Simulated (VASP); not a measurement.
# CdO (CdO (111), 4 units) in VASP: single point with PBE

Aim: the single point of CdO (CdO (111), 4 units) with PBE.

All numbers are computed with VASP 6.6.1; they aren't measurements. Logs are shortened: lines on timing, memory, paths and dates and some standing lists are left out, and cuts for length are marked.

## Step 1: The cell of the first run

The cell holds a slab with vacuum, 8 atoms: a = 3.323 Å, b = 3.323 Å, c = 27.497 Å, α = 90.00°, β = 90.00°, γ = 120.00°.

## Step 2: Single point, PBE

INCAR reads:

```
  ALGO = Normal
  DIPOL = 0.5 0.5 0.500
  EDIFF = 1E-6
  ENCUT = 520
  GGA = PE
  IDIPOL = 3
  ISIF = 2
  ISMEAR = -1
  LASPH = T
  LCHARG = F
  LDIPOL = T
  LREAL = F
  LWAVE = F
  NBANDS = 46
  NELM = 80
  PREC = Accurate
  SIGMA = 0.03
```

KPOINTS reads:

```
k-points
0
Gamma
  12 12 1
```

POSCAR reads:

```
CdO
1.0
    3.3234018700      0.0000000000      0.0000000000
   -1.6617009400      2.8781504500      0.0000000000
    0.0000000000      0.0000000000     27.4974119282
Cd O
4 4
Direct
    0.6666666700      0.3333333300      0.3273035304
    0.3333333300      0.6666666700      0.4259872273
    0.0000000000      0.0000000000      0.5246709242
    0.6666666700      0.3333333300      0.6233546212
    0.0000000000      0.0000000000      0.3766453788
    0.6666666700      0.3333333300      0.4753290758
    0.3333333300      0.6666666700      0.5740127727
    0.0000000000      0.0000000000      0.6726964696
```

Potentials or basis: VASP PAW PBE potentials, release 64 (Cd, O).

Started as:

```bash
$ cat potpaw_PBE.64/Cd/POTCAR potpaw_PBE.64/O/POTCAR > POTCAR
$ mpirun -np 1 vasp_std > vasp.out
```

OUTCAR:

```text
EDIFF = 1E-6
   ENCUT = 520
   GGA = PE
   ISIF = 2
   ISMEAR = -1
   LASPH = T
   LREAL = F
   NELM = 80
   PREC = Accurate

 ion  position               nearest neighbor table
   1  0.667  0.333  0.327-   5 2.35   5 2.35   5 2.35   2 3.32   2 3.32   2 3.32
   2  0.333  0.667  0.426-   6 2.35   5 2.35   6 2.35   5 2.35   5 2.35   6 2.35   1 3.32   3 3.32
                             1 3.32   3 3.32   3 3.32   1 3.32
   3  0.000  0.000  0.525-   6 2.35   7 2.35   6 2.35   7 2.35   6 2.35   7 2.35   2 3.32   4 3.32
                             2 3.32   2 3.32   4 3.32   4 3.32
   4  0.667  0.333  0.623-   7 2.35   8 2.35   7 2.35   8 2.35   8 2.35   7 2.35   3 3.32   3 3.32
                             3 3.32
   5  0.000  0.000  0.377-   1 2.35   2 2.35   1 2.35   2 2.35   1 2.35   2 2.35
   6  0.667  0.333  0.475-   2 2.35   3 2.35   2 2.35   3 2.35   3 2.35   2 2.35
   7  0.333  0.667  0.574-   4 2.35   3 2.35   4 2.35   3 2.35   3 2.35   4 2.35
   8  0.000  0.000  0.673-   4 2.35   4 2.35   4 2.35

  LATTYP: Found a hexagonal cell.
 ALAT       =     3.3234018700
 C/A-ratio  =     8.2738750846

  Lattice vectors:

 A1 = (   3.3234018700,   0.0000000000,   0.0000000000)
 A2 = (  -1.6617009400,   2.8781504500,   0.0000000000)
 A3 = (   0.0000000000,   0.0000000000,  27.4974119282)

Analysis of symmetry for initial positions (statically):
=====================================================================
 Subroutine PRICEL returns:
 Original cell was already a primitive cell.

 Routine SETGRP: Setting up the symmetry group for a
 hexagonal supercell.

 Subroutine GETGRP returns: Found  6 space group operations
 (whereof  6 operations were pure point group operations)
 out of a pool of 24 trial point group operations.

The static configuration has the point symmetry C_3v.

Analysis of symmetry for dynamics (positions and initial velocities):
=====================================================================
 Subroutine PRICEL returns:
 Original cell was already a primitive cell.

 Routine SETGRP: Setting up the symmetry group for a
 hexagonal supercell.

 Subroutine GETGRP returns: Found  6 space group operations
 (whereof  6 operations were pure point group operations)
 out of a pool of 24 trial point group operations.

The dynamic configuration has the point symmetry C_3v.

 Subroutine INISYM returns: Found  6 space group operations
 (whereof  6 operations are pure point group operations),
 and found     1 'primitive' translations

----------------------------------------------------------------------------------------

                                     Primitive cell

  volume of cell :     263.0196

  direct lattice vectors                    reciprocal lattice vectors
     3.323401870  0.000000000  0.000000000     0.300896503  0.173722677  0.000000000
    -1.661700940  2.878150450  0.000000000     0.000000000  0.347445353  0.000000000
     0.000000000  0.000000000 27.497411928     0.000000000  0.000000000  0.036367059

  length of vectors
     3.323401870  3.323401876 27.497411928     0.347445354  0.347445353  0.036367059

  position of ions in fractional coordinates (direct lattice)
     0.666666670  0.333333330  0.327303530
     0.333333330  0.666666670  0.425987227
     0.000000000  0.000000000  0.524670924
     0.666666670  0.333333330  0.623354621
     0.000000000  0.000000000  0.376645379
     0.666666670  0.333333330  0.475329076
     0.333333330  0.666666670  0.574012773
     0.000000000  0.000000000  0.672696470

  ion indices of the primitive-cell ions
   primitive index   ion index
                 1           1
                 2           2
                 3           3
                 4           4
                 5           5
                 6           6
                 7           7
                 8           8

----------------------------------------------------------------------------------------

 KPOINTS: k-points

Automatic generation of k-mesh.
 Grid dimensions read from file:
 generate k-points for:   12   12    1

 Generating k-lattice:

  Cartesian coordinates                     Fractional coordinates (reciprocal lattice)
     0.025074709  0.014476890  0.000000000     0.083333333 -0.000000000  0.000000000
     0.000000000  0.028953779  0.000000000     0.000000000  0.083333333  0.000000000
     0.000000000  0.000000000  0.036367059     0.000000000  0.000000000  1.000000000

  Length of vectors
     0.028953779  0.028953779  0.036367059

  Shift w.r.t. Gamma in fractional coordinates (k-lattice)
     0.000000000  0.000000000  0.000000000

 Subroutine IBZKPT returns following result:
 ===========================================

 Found     19 irreducible k-points:

 Following reciprocal coordinates:
            Coordinates               Weight
  0.000000  0.000000  0.000000      1.000000
  0.083333  0.000000  0.000000      6.000000
  0.166667  0.000000  0.000000      6.000000
  0.250000  0.000000  0.000000      6.000000
  0.333333  0.000000  0.000000      6.000000
  0.416667  0.000000  0.000000      6.000000
[... 11 lines left out ...]
  0.333333  0.250000  0.000000     12.000000
  0.333333  0.333333  0.000000      2.000000
   k-points           NKPTS =     19   k-points in BZ     NKDIM =     19   number of bands    NBANDS=     46
   number of dos      NEDOS =    301   number of ions     NIONS =      8
   total plane-waves  NPLWV = 164640
   dimension x,y,z NGX =    28 NGY =   28 NGZ =  210
   dimension x,y,z NGXF=    56 NGYF=   56 NGZF=  420
   ions per type =               4   4
   NGX,Y,Z   is equivalent  to a cutoff of  14.01, 14.01, 12.70 a.u.
   NGXF,Y,Z  is equivalent  to a cutoff of  28.01, 28.01, 25.39 a.u.
 SYSTEM =  unknown system
   PREC   = accura    normal or accurate (medium, high low for compatibility)
   ISTART =      0    job   : 0-new  1-cont  2-samecut
   ICHARG =      2    charge: 1-file 2-atom 10-const
   ISPIN  =      1    spin polarized calculation?
   LNONCOLLINEAR =      F non collinear calculations
   LSORBIT =      F    spin-orbit coupling
   LASPH  =      T    aspherical Exc in radial PAW
   ENCUT  =  520.0 eV  38.22 Ry    6.18 a.u.   6.18  6.18 51.13*2*pi/ulx,y,z
   NELM   =     80;   NELMIN=  2; NELMDL= -5     # of ELM steps
   EDIFF  = 0.1E-05   stopping-criterion for ELM
   LREAL  =      F    real-space projection
   EDIFFG = 0.1E-04   stopping-criterion for IOM
   NSW    =      0    number of steps for IOM
   IBRION =     -1    ionic relax: 0-MD 1-quasi-New 2-CG
   NFREE  =      0    steps in history (QN), initial steepest desc. (CG)
   ISIF   =      2    stress and relaxation
   ISYM   =      2    0-nonsym 1-usesym 2-fastsym
   POTIM  = 0.5000    time-step for ionic-motion
   TEBEG  =    0.0;   TEEND  =   0.0 temperature during run
   PSTRESS=    0.0 pullay stress
   NELECT =      72.0000    total number of electrons
   NUPDOWN=      -1.0000    fix difference up-down
   EMIN   =  10.00;   EMAX   =-10.00  energy-range for DOS
   EFERMI =   0.00;   METHOD = LEGACY
   ISMEAR =    -1;   SIGMA  =   0.03  broadening in eV -4-tet -1-fermi 0-gaus
   EFERMI_NEDOS =   21; number of points for ismear=-14 and -15
   IALGO  =     38    algorithm
   IMIX   =      4    mixing-type and parameters
     AMIX     =   0.40;   BMIX     =  1.00
     AMIX_MAG =   1.60;   BMIX_MAG =  1.00
  volume/ion in A,a.u.               =      32.88       221.87
  Fermi-wavevector in a.u.,A,eV,Ry     =   1.062975  2.008731 15.373431  1.129915
  Thomas-Fermi vector in A             =   2.198444
   LORBIT       =      0    0 simple, 1 ext, 2 COOP (PROOUT), +10 PAW based schemes
   GGA     = PE    functional components
   LHFCALC =     F    Hartree Fock is set to
   AEXX    =    0.0000 exact exchange contribution
   IVDW    =     0    specifies the selected vdW correction
   LEPSILON=     F    determine dielectric tensor
   LRPA    =     F    only Hartree local field effects (RPA)
 non-spin polarized calculation
  energy-cutoff  :      520.00
  volume of cell :      263.02
 maximum number of plane-waves:      7124
 NGX is ok and might be reduce to    28
   NGX = 13   NGY = 13   NGZ =103

 dipolmoment           0.000000      0.000000     -0.000504 electrons x Angstroem

 number of electron      72.0000004 magnetization

 dipolmoment           0.000000      0.000000      0.263573 electrons x Angstroem

 Free energy of the ion-electron system (eV)
  ---------------------------------------------------
  ext. energy  EPLUGINS =         0.00000000
  ---------------------------------------------------
  free energy    TOTEN  =       -27.56002765 eV

  energy without entropy =      -27.53455005  energy(sigma->0) =      -27.54728885

 E-fermi :  -2.9423     XC(G=0):  -5.3042

 val. band max:       -2.9592187102   @ k =   0.2500   0.0833   0.0000
 cond. band min:      -2.9247118031   @ k =   0.2500   0.1667   0.0000
 fundamental gap:      0.0345069070
 Fermi energy:        -2.9422864279

 k-point     1 :       0.0000    0.0000    0.0000
  band No.  band energies     occupation
      1     -21.4527      2.00000
      2     -20.8077      2.00000
      3     -20.2508      2.00000
      4     -18.6722      2.00000
      5     -11.9184      2.00000
      6     -11.6991      2.00000
[... 38 lines left out ...]
     45       5.0357      0.00000
     46       6.0191      0.00000

 k-point     2 :       0.0833    0.0000    0.0000
  band No.  band energies     occupation
      1     -21.4243      2.00000
      2     -20.7850      2.00000
      3     -20.2356      2.00000
      4     -18.6595      2.00000
      5     -11.8803      2.00000
      6     -11.7019      2.00000
[... 825 lines left out ...]
 k-point    19 :       0.3333    0.3333    0.0000
  band No.  band energies     occupation
      1     -21.0140      2.00000
      2     -20.4218      2.00000
      3     -19.9331      2.00000
      4     -18.4233      2.00000
      5     -11.8403      2.00000
      6     -11.5008      2.00000
[... 38 lines left out ...]
     45       4.3289      0.00000
     46       4.7416      0.00000

------------------------ aborting loop because EDIFF is reached ----------------------------------------

 vacuum level on the upper side and lower side of the slab       (xc-potential included)         2.265        -2.578

  FORCE on cell =-STRESS in cart. coord.  units (eV):
  Direction    XX          YY          ZZ          XY          YZ          ZX
  --------------------------------------------------------------------------------------
  -------------------------------------------------------------------------------------
  Total        2.1480503      2.1480503      2.0249213     -0.0000000     -0.0000000     -0.0000000
  in kB       13.0847931     13.0847931     12.3347562     -0.0000000     -0.0000000     -0.0000000
  external PRESSURE =      12.8347808 kB  Pullay stress =       0.0000000 kB

 VOLUME and BASIS-vectors are now :
 -----------------------------------------------------------------------------
  energy-cutoff  :      520.00
  volume of cell :      263.02
      direct lattice vectors                 reciprocal lattice vectors
     3.323401870  0.000000000  0.000000000     0.300896503  0.173722677  0.000000000
    -1.661700940  2.878150450  0.000000000     0.000000000  0.347445353  0.000000000
     0.000000000  0.000000000 27.497411928     0.000000000  0.000000000  0.036367059

 POSITION                                       TOTAL-FORCE (eV/Angst)
 -----------------------------------------------------------------------------------
      1.66170      0.95938      9.00000         0.000000     -0.000000     -0.405718
     -0.00000      1.91877     11.71355         0.000000     -0.000000      0.600118
      0.00000      0.00000     14.42709         0.000000     -0.000000      0.488032
      1.66170      0.95938     17.14064        -0.000000     -0.000000      2.239216
      0.00000      0.00000     10.35677         0.000000     -0.000000     -0.381090
      1.66170      0.95938     13.07032         0.000000     -0.000000     -0.513153
     -0.00000      1.91877     15.78387        -0.000000      0.000000     -0.533328
      0.00000      0.00000     18.49741         0.000000     -0.000000     -1.494077
 -----------------------------------------------------------------------------------
    total drift:                               -0.000005      0.000003     -0.000209

  FREE ENERGIE OF THE ION-ELECTRON SYSTEM (eV)
  ---------------------------------------------------
  free  energy   TOTEN  =       -27.5600276498 eV

  energy  without entropy=      -27.5345500458  energy(sigma->0) =      -27.54728885

 vacuum level on the upper side and lower side of the slab         6.059         1.103
```

Run time: 13 min. Hardware: 1 thread of Intel Xeon Platinum 8488C (Sapphire Rapids), shared host; peak memory 0.52 GiB.

What came out:

```yaml
Free_energy: -27.5600 eV
Largest_force: 2.239 eV/Å
Band_gap_on_the_k_mesh: zero (band 36 reaches -2.71 eV, above the bottom of band 37 at -3.07 eV)
```

Forces in eV/Å, atoms in the order of the input:
```
Cd   0.000  0.000 -0.406
Cd   0.000  0.000  0.600
Cd   0.000  0.000  0.488
Cd   0.000  0.000  2.239
O    0.000  0.000 -0.381
O    0.000  0.000 -0.513
O    0.000  0.000 -0.533
O    0.000  0.000 -1.494
```
